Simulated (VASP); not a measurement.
Output of a VASP run:

File OUTCAR:
```


 HEAD OF MICROSCOPIC STATIC DIELECTRIC TENSOR (INDEPENDENT PARTICLE, excluding Hartree and local field effects)
 ------------------------------------------------------
           8.006851    -0.000000    -0.000000
           0.000000     8.006851     0.000000
          -0.000000    -0.000000     8.006851
 ------------------------------------------------------

 MACROSCOPIC STATIC DIELECTRIC TENSOR (including local field effects in DFT)
 ------------------------------------------------------
           7.532845     0.000000     0.000000
           0.000000     7.532845     0.000000
           0.000000    -0.000000     7.532845
 ------------------------------------------------------

 PIEZOELECTRIC TENSOR (including local field effects)  for field in x, y, z        (e  Angst)
          XX          YY          ZZ          XY          YZ          ZX
  --------------------------------------------------------------------------------
  x     0.00000     0.00000    -0.00000     0.00000     0.00000     0.00000
  y     0.00000     0.00000    -0.00000     0.00000     0.00000    -0.00000
  z     0.00000     0.00000     0.00000     0.00000     0.00000     0.00000

 PIEZOELECTRIC TENSOR (including local field effects)  for field in x, y, z        (C/m^2)
          XX          YY          ZZ          XY          YZ          ZX
  --------------------------------------------------------------------------------
  x     0.00000     0.00000    -0.00000     0.00000     0.00000     0.00000
  y     0.00000     0.00000    -0.00000     0.00000     0.00000    -0.00000
  z     0.00000     0.00000     0.00000     0.00000     0.00000     0.00000

 BORN EFFECTIVE CHARGES (including local field effects) (in |e|, cummulative output)
 ---------------------------------------------------------------------------------
 ion    1
    1     0.79417    -0.56174     0.56174
    2    -0.56174     0.79417    -0.56174
    3     0.56174    -0.56174     0.79417
 ion    2
    1     0.79417    -0.56174    -0.56174
    2    -0.56174     0.79417     0.56174
    3    -0.56174     0.56174     0.79417
 ion    3
    1     0.79417     0.56174    -0.56174
    2     0.56174     0.79417    -0.56174
    3    -0.56174    -0.56174     0.79417
 ion    4
    1     0.79417     0.56174     0.56174
    2     0.56174     0.79417     0.56174
    3     0.56174     0.56174     0.79417
 ion    5
    1    -1.58835    -0.00000    -0.00000
    2     0.00000    -1.58835    -0.00000
    3    -0.00000    -0.00000    -1.58835
 ion    6
    1    -1.58835     0.00000    -0.00000
    2     0.00000    -1.58835    -0.00000
    3    -0.00000    -0.00000    -1.58835

   1 f  =   16.435151 THz   103.265099 2PiTHz  548.217625 cm-1    67.970292 meV

   2 f  =   16.435151 THz   103.265099 2PiTHz  548.217625 cm-1    67.970292 meV

   3 f  =   16.435151 THz   103.265099 2PiTHz  548.217625 cm-1    67.970292 meV

   4 f  =   12.947734 THz    81.353012 2PiTHz  431.889916 cm-1    53.547501 meV

   5 f  =   12.947734 THz    81.353012 2PiTHz  431.889916 cm-1    53.547501 meV

   6 f  =   12.947734 THz    81.353012 2PiTHz  431.889916 cm-1    53.547501 meV

   7 f  =    7.512239 THz    47.200791 2PiTHz  250.581326 cm-1    31.068111 meV
...
```
(Selected blocks of OUTCAR.)

### POSCAR
```
Ag2O
1
    4.7224320000     0.0000000000     0.0000000000
    0.0000000000     4.7224320000     0.0000000000
    0.0000000000     0.0000000000     4.7224320000
Ag O
4 2
Direct
  0.7500000000   0.2500000000   0.7500000000
  0.2500000000   0.7500000000   0.7500000000
  0.7500000000   0.7500000000   0.2500000000
  0.2500000000   0.2500000000   0.2500000000
  0.0000000000   0.0000000000   0.0000000000
  0.5000000000   0.5000000000   0.5000000000
```

### Question
Reconstruct the remaining input files.

### Answer
This is not unique; one that fits is the input of the run itself, LDA (Ceperley-Alder, Perdew-Zunger), plane waves, VASP's LDA PAW potentials (set 64).

### INCAR
```
SYSTEM = Ag2O
PREC = Accurate
ENCUT = 400
EDIFF = 1E-8
NELM = 100
ALGO = Normal
LREAL = .FALSE.
LASPH = .TRUE.
ISMEAR = -1
SIGMA = 0.05
LMAXMIX = 4
LWAVE = .FALSE.
LCHARG = .FALSE.
ISIF = 2
LEPSILON = .TRUE.
IBRION = 8
NSW = 1
```

KPOINTS:
```
K-points
0
Gamma
4 4 4
```

POTCAR, in this order: Ag O (LDA.64 set). Program: vasp_std.

The dielectric response may not be converged in the k-mesh; for small gaps it tends to come out too large.

The structure is a typed Ag2O crystal (Pn-3m). The cell was not relaxed at this level. The k-mesh is coarse (spacing up to 0.33 per Å, 2π included), so the numbers may not be converged in it. The run is one of a series of settings (EDIFF = 1E-8, GGA removed, IBRION = 8, LEPSILON = .TRUE., NSW = 1, POTCAR Ag O (LDA.64 set) against the base run), some of them coarse on purpose.
